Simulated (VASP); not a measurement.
# HgI2 (space group Cmc2_1): computed properties

Method: r2SCAN meta-GGA, VASP's PBE PAW potentials (set 64) (plane waves; VASP).

| Item | Value |
|---|---|
| space group | Cmc2_1 (36) |
| cell | a = 4.9560 Å, b = 7.4450 Å, c = 13.9980 Å, α = 90.00°, β = 90.00°, γ = 90.00° |
| volume per atom | 43.04 Å³/atom |
| band gap (over mesh and band path) | 2.43 eV |
| smallest direct gap (over mesh and band path) | 2.64 eV |
| band-edge character | indirect, Γ-Z at 0.75 to Y |
| density | 5.84 g/cm³ |

```
HgI2
1.0
    2.47798    -3.72250     0.00000
    2.47798     3.72250     0.00000
    0.00000     0.00000    13.99798
Hg I
2 4
Cartesian
  2.47798  -1.15617   0.01491
  2.47798   1.15617   7.01390
  2.47798  -0.77291   8.83390
  2.47798   0.77291   1.83491
  2.47798   3.09107   5.19522
  2.47798  -3.09107  12.19421
```

The path is coarsely sampled, so an indirect gap can come out somewhat too large. Unless said otherwise, spin-orbit coupling is left out, though it shifts the bands of the heavy elements here.

The structure comes from a computed database's HgI2 entry (Cmc2_1); how it stands against other phases isn't given here. It was relaxed first. Symmetry was kept, so distortions that lower it aren't found.
